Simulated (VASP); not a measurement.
# A slab model of Ti2CS2 MXene bilayer, AB, part 4 of 4

How does Ti2CS2 MXene bilayer, AB behave as a surface?

VASP 6.6.1; PBE with D3(BJ), no spin polarisation; plane waves and PAW (S, Ti, C).

So far. Step 3 (Vacuum level and density of states): The vacuum level lies 6.08 eV above the Fermi level at the upper face; both faces agree, as the slab has next to no dipole. Step 4 (The slab in a field, field -0.1): Energy at zero smearing: -79.76664 eV.

## Step 5: The slab in a field, field 0.1 (continued)

OUTCAR, selected parts (step 5):

```text
   NELECT =      48.0000    total number of electrons

 dipolmoment           0.000000      0.000000      0.078054 electrons x Angstroem

 E-fermi :  -0.6795

 k-point     1 :       0.0000    0.0000    0.0000
  band No.  band energies     occupation
    ...
     16      -1.4027      2.00000
     17      -1.4027      2.00000
     18      -1.3844      2.00000
     19      -1.3844      2.00000
     20      -1.1475      1.99983
     21       0.1600      0.00000
     22       0.1600      0.00000
     23       0.1701      0.00000
     24       0.1701      0.00000
     25       0.2227      0.00000
    ...

 Edisp (eV)   -3.76426

  Total      -0.02496    -0.02496    -0.41522     0.00000     0.00000     0.00000
  in kB      -0.14115    -0.14115    -2.34850     0.00000     0.00000     0.00000
  external pressure =       -0.88 kB  Pullay stress =        0.00 kB

 POSITION                                       TOTAL-FORCE (eV/Angst)
 -----------------------------------------------------------------------------------
     -0.00000      1.82273      9.18777         0.000000     -0.000000     -0.003169
      1.57853      0.91137     14.70933         0.000000      0.000000      0.014868
      1.57853      0.91137     18.10765        -0.000000      0.000000     -0.009268
      0.00000      0.00000     23.62921         0.000000     -0.000000      0.006501
      1.57853      0.91137     10.74251         0.000000      0.000000      0.008632
     -0.00000      1.82273     13.16174         0.000000     -0.000000      0.004625
      0.00000      0.00000     19.65524         0.000000     -0.000000     -0.009091
      1.57853      0.91137     22.07448         0.000000     -0.000000     -0.024119
      0.00000      0.00000     11.94919         0.000000     -0.000000      0.023496
     -0.00000      1.82273     20.86779         0.000000     -0.000000     -0.012474
 -----------------------------------------------------------------------------------
    total drift:                               -0.000000     -0.000000     -0.000116

  FREE ENERGIE OF THE ION-ELECTRON SYSTEM (eV)
  ---------------------------------------------------
  free  energy   TOTEN  =       -79.7736901793 eV

  energy  without entropy=      -79.7595836970  energy(sigma->0) =      -79.76663694

 vacuum level on the upper side and lower side of the slab         4.618         6.195

[... 9 parts as in an earlier step ...]

[... 8 further parts left out ...]
```

This step gave:

| Item | Value |
| --- | --- |
| electronic cycles | 43 |
| dipole moment | 0, 0, 0.07805 e·Å |

The planar average of the electrostatic potential oscillates, so the rows of the table below give means over windows of 2 Å about each position, cut where the curve ends. Its maxima inside the range that stand out by 2 % of the span (Å: eV): 0.3: 6.87, 10.1: -2.87, 11.3: -3.56, 12.6: -3.52, 13.8: -2.99, 16.4: 5.52, 19.0: -2.99, 20.2: -3.52, 21.5: -3.57, 22.7: -2.89, 26.0: 5.92. Its minima: 9.2: -13.9, 10.8: -4.14, 11.7: -6.53, 13.2: -4.16, 14.7: -14.0, 18.1: -14.0, 19.7: -4.17, 21.1: -6.54, 22.0: -4.15, 23.6: -13.9, 32.5: 5.30.

Zero at the Fermi level. Planar average of the electrostatic potential against height; means over each step:

```
height (Å)  planar average of the electrostatic potential (eV)
         0                                                6.75
         2                                                6.71
         4                                                6.51
         6                                                6.30
         8                                                2.11
        10                                               -6.73
        12                                               -4.93
        14                                               -7.17
        16                                                2.61
        18                                               -6.13
        20                                               -4.49
        22                                               -4.13
        24                                               -4.91
        26                                                5.84
        28                                                5.74
        30                                                5.54
        32                                                5.39
```

Energy at zero smearing: -79.76664 eV.

## Step 6: Putting the energies together

This step: slab, PBE + D3(BJ); plane waves and PAW (VASP 6.6.1).

This step runs nothing: it gathers the runs above.

Numbers from this step:

```yaml
polarisability_per_area_of_the_slab_or_monolayer: 1.303 Å
```

VASP counts both for electrons: a positive EFIELD is a field along -c, and a positive dipole, in electrons times A, points along -c. Field, by row:

```
EFIELD (eV/Å)  dipole along z (e Å)  energy change (eV)
         -0.1              -0.07814           -0.003895
            0                     0                   0
          0.1               0.07805           -0.003892
```

The polarisability is the slope of the dipole against the field, as a volume for each unit of area.

## Step 7: Slab, other settings

This step: PBE with D3(BJ), no spin polarisation; plane waves and PAW (S, Ti, C) (VASP 6.6.1).

The run is repeated with some settings moved, to see what they change.

Contents of INCAR:

```
SYSTEM = Ti2CS2
PREC = Normal
ENCUT = 520
EDIFF = 1E-06
NELM = 120
ISMEAR = -1
SIGMA = 0.05
LREAL = .FALSE.
ALGO = Fast
GGA = PE
IVDW = 12
NBANDS = 34
LASPH = .TRUE.
LORBIT = 11
LWAVE = .FALSE.
LCHARG = .FALSE.
KPAR = 4
IDIPOL = 3
LDIPOL = .TRUE.
DIPOL = 0.5 0.5 0.5
LVHAR = .TRUE.
LVACPOTAV = .TRUE.
BMIX = 3
NELECT = 47.5
```

Contents of POSCAR:

```
Ti2CS2
1.0
    3.1570669906      0.0000000000      0.0000000000
   -1.5785334953      2.7341002152      0.0000000000
    0.0000000000      0.0000000000     32.8169840333
S Ti C
4 4 2
Direct
    0.3333333333      0.6666666667      0.2799699662
    0.6666666667      0.3333333333      0.4482232350
    0.6666666667      0.3333333333      0.5517767650
    0.0000000000      0.0000000000      0.7200300338
    0.6666666667      0.3333333333      0.3273459596
    0.3333333333      0.6666666667      0.4010649767
    0.0000000000      0.0000000000      0.5989350233
    0.6666666667      0.3333333333      0.6726540404
    0.0000000000      0.0000000000      0.3641160891
    0.3333333333      0.6666666667      0.6358839109
```

Contents of KPOINTS:

```
Automatic mesh
0
Gamma
15 15 1
0 0 0
```

The projector-augmented-wave data sets are S, Ti and C (PBE family, release 64).

Run with:

```sh
$ mpirun -np 4 vasp_std
```

The log of the run:

```text
[banner, memory and clock lines left out]
running    4 mpi-ranks, on    1 nodes
[...]
|                                                                             |
|     EEEEEEE  RRRRRR   RRRRRR   OOOOOOO  RRRRRR      ###     ###     ###     |
|     E        R     R  R     R  O     O  R     R     ###     ###     ###     |
|     E        R     R  R     R  O     O  R     R     ###     ###     ###     |
|     EEEEE    RRRRRR   RRRRRR   O     O  RRRRRR       #       #       #      |
|     E        R   R    R   R    O     O  R   R                               |
|     E        R    R   R    R   O     O  R    R      ###     ###     ###     |
|     EEEEEEE  R     R  R     R  OOOOOOO  R     R     ###     ###     ###     |
|                                                                             |
|     LDIPOL = .TRUE. must be selected only for cubic supercells, since       |
|     the quadrupole corrections are currently only implemented for this      |
|     specific geometry.                                                      |
|     Please change your box, or set LDIPOL=.FALSE.                           |
|                                                                             |
|       ---->  I REFUSE TO CONTINUE WITH THIS SICK JOB ... BYE!!! <----       |
|                                                                             |

1
1
1
1
```

Run time: 4 s. Hardware: 4 MPI ranks of AMD EPYC 7R43, shared host.

Other runs of this cell carry LDIPOL without an error; here NELECT leaves a net charge, and the program allows the two together in cubic cells alone.

The input was rejected at the start.

VASP's message: “LDIPOL = .TRUE. must be selected only for cubic supercells, since the quadrupole corrections are currently only implemented for this”. No number of this run is used.

Settings moved from the usual: BMIX = 3.0, k-mesh = 15×15×1 and NELECT = 47.5.

NELECT differs from the neutral count, so the cell is charged against a uniform background: another system, not a numerical setting.

## Step 8: Outcome

```json
{
 "work function of the slab": "6.08 eV",
 "polarisability per area of the slab or monolayer": "1.30 Å"
}
```

The work function is 6.08 eV at both faces. The atom that ends on top (S) moved inwards by 0.19 Å, counted from the mean of all atoms.

[Lines on the potential files, build, host, timing and source positions are cut from VASP's logs without a mark.]

[Logs are printed without paths, hosts, clocks, repeated set-up lines and the standing remarks that a program may print on its own settings, such as how far it seeks lower states.]

[Hosts, paths, dates, database ids (printed as entryN), source tags and the programs' standing remarks are cut or masked in the printed files.]

[In band tables of VASP the shares of atoms and orbitals are scaled to a sum of 1 inside the atoms' spheres.]

[Runs that stopped without an error message from VASP are left out.]
